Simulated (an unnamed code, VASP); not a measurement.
# Cross-check of Si (linear Si chain) between VASP and the unnamed code, part 2 of 2

One calculation is typed for both programs; each brings its own data sets. How far apart do they land? The cell is taken from a series of runs on this material, whose earlier steps may have relaxed, scaled, displaced or heated it; both programs get it as it stands.

VASP 6.6.1 and the unnamed code.

So far: The starting structure; the unnamed code: single point, PBE, pair 1; VASP: single point, PBE, pair 1; Side by side; the unnamed code: single point, PBE, pair 2.

**6. VASP: single point, PBE, pair 2**

Level of this step: PBE, zero-moment start; plane waves and PAW (Si) (VASP).

The same cell, functional, mesh and smearing now go to VASP, with its own data sets.

Contents of INCAR:

```
SYSTEM = Si
PREC = Accurate
ENCUT = 500
EDIFF = 1E-06
NELM = 200
ISMEAR = -1
SIGMA = 0.05
LREAL = .FALSE.
ALGO = Normal
GGA = PE
NBANDS = 8
ISPIN = 2
MAGMOM = 0
LORBIT = 11
LWAVE = .FALSE.
LCHARG = .FALSE.
ISIF = 2
LASPH = .TRUE.
GGA_COMPAT = .FALSE.
```

Contents of POSCAR:

```
Si
1.0
    7.5000000000      0.0000000000      0.0000000000
    0.0000000000      7.5000000000      0.0000000000
    0.0000000000      0.0000000000      2.0464091488
Si
1
Direct
    0.5000000000      0.5000000000      0.0000000000
```

Contents of KPOINTS:

```
Automatic mesh
0
Gamma
1 1 40
0 0 0
```

Potentials, in the order of the species: Si (PBE family, release 64).

Run with:

```
$ mpirun -np 1 vasp_std
```

Numbers of over 12 decimals in the logs are rounded to 6 here.

The program printed:

```text
[... set-up lines as in an earlier step ...]
 entering main loop
       N       E                     dE             d eps       ncg     rms          rms(c)
DAV:   1     0.936411136384E+01    0.93641E+01   -0.13760E+03   672   0.312E+02
DAV:   2    -0.308191554526E+01   -0.12446E+02   -0.10914E+02   896   0.411E+01
DAV:   3    -0.352422635560E+01   -0.44231E+00   -0.43026E+00   984   0.988E+00
DAV:   4    -0.352576359913E+01   -0.15372E-02   -0.15367E-02   896   0.778E-01
[...]
DAV:  15    -0.328339849889E+01   -0.11288E-04   -0.91451E-07   792   0.493E-03    0.593E-03
DAV:  16    -0.328340604655E+01   -0.75477E-05   -0.79057E-07   720   0.428E-03    0.464E-03
DAV:  17    -0.328340633563E+01   -0.28908E-06   -0.46161E-08   816   0.916E-04
   1 F= -.32834063E+01 E0= -.32788125E+01  d E =-.918766E-02  mag=    -0.0000
```

From OUTCAR (step 6):

```text
  Total        0.1113514      0.1113514      2.4194958      0.0000000      0.0000000      0.0000000
  in kB        1.5498556      1.5498556     33.6759970      0.0000000      0.0000000      0.0000000
  external PRESSURE =      12.2585694 kB  Pullay stress =       0.0000000 kB

  FREE ENERGIE OF THE ION-ELECTRON SYSTEM (eV)
  ---------------------------------------------------
  free  energy   TOTEN  =        -3.2834063356 eV

  energy  without entropy=       -3.2742186745  energy(sigma->0) =       -3.27881251

 magnetization (x)
# of ion       s       p       d       tot
------------------------------------------
    1        0.000  -0.000   0.000   0.000

[... 2 parts as in an earlier step ...]

[... 2 further parts left out ...]
[key lines of the parts left out:]
E-fermi :  -3.0649
```

**7. Side by side**

The two programs side by side:

```tsv
quantity	unnamed code	VASP	difference
pressure (GPa)	1.27	1.23	+0.04
```

**8. The unnamed code: single point, PBE, pair 3**

A single point takes one fixed geometry, so differences don't come from the geometry; what else differs is listed under the comparison. The cell compared in this pair holds 120.12 Å³, against 115.11 Å³ for the pair before.

The cell is taken from a series of runs on this material, whose earlier steps may have relaxed, scaled, displaced or heated it; both programs get it as it stands.

Contents of input.yaml:

```yaml
crystal:
  lattice:
    - [7.5, 0.0, 0.0]
    - [0.0, 7.5, 0.0]
    - [0.0, 0.0, 2.1353834597]
  atoms:
    - { symbol: Si, position: [0.5, 0.5, 0.0], spin: 0.3 }
magnetization:
  spin_polarized: true
kpoints:
  mp_grid: { grid: [1, 1, 38] }
scf:
  occupations: { method: fermi_dirac, width: 0.05 }
hamiltonian:
  xc: pbe
output:
  transmission:
    e_range: [-2, 2]
    de: 0.035
    kmesh: [1, 1]
    reduced_basis: true
    leads: [[0, 0]]
  stress: true
```

Run with:

```
$ dft run input.yaml --threads 4 --pin off --max-ram 8192MiB --backend cpu --events-out ev --progress --plain --runs-dir out
```

The program printed:

```text
[...]
Crystal: 1 atoms, lattice volume = 120.115 Å³
Basis set: ecut = 420 eV, 2351 PW (Γ)
Bands: 7, of which v1, the nominal top of the filled ones, is band 2 counted from 1 (1 counted from 0)
Symmetry: 16 space group operations
[...]
k-points: 20 of 38
[...]
Starting moments: Σ|m| = 0.3 μB on 1 of 1 site
[...]
--- Transmission ---
  basis      : 497 plane waves across, 3 finite elements along
  points     : 1, standing for a mesh of 1 x 1
[...]
crystal 0  : Si1, at the sites [0, 0], period 2.1354 Å: whole cells are its period
[...]
filled         : 58.8 meV over the level at which it is neutral
    channels       : 3.000000e0 up, 3.000000e0 down
[...]
[key lines of the parts left out:]
SCF converged after 14 iterations
Magnetization: 0.0000 μB (2.0000 up, 2.0000 down)
Free energy (F): -633.753090 eV
Fermi energy:    -3.166634 eV
P = ⅓ Tr σ = 0.6369 GPa (6.369 kbar)
```

It took 13 s on 4 threads of Arm Neoverse V1, shared host.

**9. VASP: single point, PBE, pair 3**

The same cell, functional, mesh and smearing now go to VASP, with its own data sets.

INCAR is that of step 6.

POSCAR, as its differences from that of step 6:

```diff
@@ -4,3 +4,3 @@
     0.0000000000      7.5000000000      0.0000000000
-    0.0000000000      0.0000000000      2.0464091488
+    0.0000000000      0.0000000000      2.1353834597
 Si
```

Contents of KPOINTS:

```
Automatic mesh
0
Gamma
1 1 38
0 0 0
```

Run with:

```
$ mpirun -np 1 vasp_std
```

The program printed:

```text
[... set-up lines as in an earlier step ...]
 entering main loop
       N       E                     dE             d eps       ncg     rms          rms(c)
DAV:   1     0.936521710865E+01    0.93652E+01   -0.13789E+03   640   0.311E+02
DAV:   2    -0.311120263284E+01   -0.12476E+02   -0.10350E+02   808   0.391E+01
DAV:   3    -0.353940533373E+01   -0.42820E+00   -0.41751E+00   960   0.985E+00
DAV:   4    -0.354179658200E+01   -0.23912E-02   -0.23910E-02   896   0.856E-01
[...]
DAV:  15    -0.336665063788E+01   -0.54754E-05   -0.36053E-07   800   0.318E-03    0.434E-03
DAV:  16    -0.336665573838E+01   -0.51005E-05   -0.62955E-07   648   0.348E-03    0.388E-03
DAV:  17    -0.336665581366E+01   -0.75279E-07   -0.14859E-08   824   0.589E-04
   1 F= -.33666558E+01 E0= -.33629326E+01  d E =-.744640E-02  mag=    -0.0000
```

OUTCAR, selected parts (step 9):

```text
  Total        0.1151352      0.1151352      1.1546031      0.0000000     -0.0000000      0.0000000
  in kB        1.5357493      1.5357493     15.4008570      0.0000000     -0.0000000      0.0000000
  external PRESSURE =       6.1574519 kB  Pullay stress =       0.0000000 kB

  FREE ENERGIE OF THE ION-ELECTRON SYSTEM (eV)
  ---------------------------------------------------
  free  energy   TOTEN  =        -3.3666558137 eV

  energy  without entropy=       -3.3592094106  energy(sigma->0) =       -3.36293261

 magnetization (x)
# of ion       s       p       d       tot
------------------------------------------
    1        0.000  -0.000   0.000  -0.000

[... 1 part as in an earlier step ...]

[... 3 further parts left out ...]
[key lines of the parts left out:]
E-fermi :  -3.2345
```

**10. Comparison**

Compared:

```tsv
quantity	unnamed code	VASP	difference
pressure (GPa)	0.64	0.62	+0.02
```

**11. What came out**

```
difference in pressure (single point, PBE, pair 1) : 0.036 GPa
difference in pressure (single point, PBE, pair 2) : 0.043 GPa
difference in pressure (single point, PBE, pair 3) : 0.021 GPa
```

In words: The difference in pressure is 0.043 GPa (single point, PBE, pair 2), within the 1 GPa picked in this series as the mark of a large difference. 5 further pairs of this series are not shown here. Such differences can come from data sets, numerical settings and the points named under the comparisons, not from the functional's error against experiment.

[Lines on the potential files, build, host, timing and source positions are cut from VASP's logs without a mark.]

[Logs are printed without paths, hosts, clocks, repeated set-up lines and the standing remarks that a program may print on its own settings, such as how far it seeks lower states.]

[Hosts, paths, dates, database ids (printed as entryN), source tags and the programs' standing remarks are cut or masked in the printed files.]

[VASP runs that did not converge can be left out without a line of their own.]
